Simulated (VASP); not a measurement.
These are r2SCAN meta-GGA, VASP's PBE PAW potentials (set 64) (plane waves; VASP) values and carry that method's errors.

A VASP calculation is set up with these files.

### KPOINTS
```
kpoints
0
Gamma
  8 8 8
0 0 0
```

### INCAR
```
# general
SYSTEM  = PtAl2
PREC    = Accurate
ENCUT   = 480
LREAL   = .FALSE.
LASPH   = .TRUE.

# electronic loop
EDIFF   = 1E-7
NELM    = 100
ALGO    = Normal
LMAXMIX = 6
LMIXTAU = .TRUE.

# smearing
ISMEAR  = 1
SIGMA   = 0.1

# functional
METAGGA = R2SCAN

# ions
IBRION  = 2
NSW     = 40
ISIF    = 3
EDIFFG  = -0.01
PSTRESS = 20

# output
LWAVE   = .FALSE.
LCHARG  = .FALSE.
```

**POSCAR**
```
PtAl2
1.0
  0.0000000000   2.9366942259   2.9366942259
  2.9366942259   0.0000000000   2.9366942259
  2.9366942259   2.9366942259   0.0000000000
Al Pt
2 1
Cartesian
  1.4683471130   1.4683471130   1.4683471130
  4.4050413389   4.4050413389   4.4050413389
  0.0000000000   0.0000000000   0.0000000000
```

POTCAR, in this order: Al Pt (PBE.64 set). Program: vasp_std.

Unless said otherwise, spin-orbit coupling is left out, though it shifts the bands of the heavy elements here.

What does the run give for the energy per atom (σ→0), pressure, band gap (on the k-mesh)?

The energy per atom (σ→0) comes out as -22.629 eV/atom, the band gap (on the k-mesh) is none (metal, semimetal or under 0.01 eV) and the pressure comes out as 2.04 GPa.

**OSZICAR**
```
...
DAV:  11    -0.678864741017E+02   -0.89896E-03   -0.94789E-04   768   0.297E-01    0.345E-02
DAV:  12    -0.678865374111E+02   -0.63309E-04   -0.38983E-04   776   0.226E-01    0.179E-02
DAV:  13    -0.678867608428E+02   -0.22343E-03   -0.98699E-05   752   0.120E-01    0.521E-03
DAV:  14    -0.678867617803E+02   -0.93752E-06   -0.33918E-06   864   0.189E-02    0.200E-03
DAV:  15    -0.678867623550E+02   -0.57470E-06   -0.45799E-07   780   0.762E-03    0.694E-04
DAV:  16    -0.678867625957E+02   -0.24071E-06   -0.25940E-08   416   0.192E-03    0.225E-04
DAV:  17    -0.678867625992E+02   -0.35565E-08   -0.16809E-08   432   0.148E-03
   1 F= -.67254459E+02 E0= -.67254703E+02  d E =-.672545E+02
```

The compound is PtAl2 in the fluorite structure. It was relaxed first under an external pressure of 2 GPa. With PSTRESS set, F and E0 in the last line of OSZICAR include the pV term, while the energy per atom given above leaves it out.
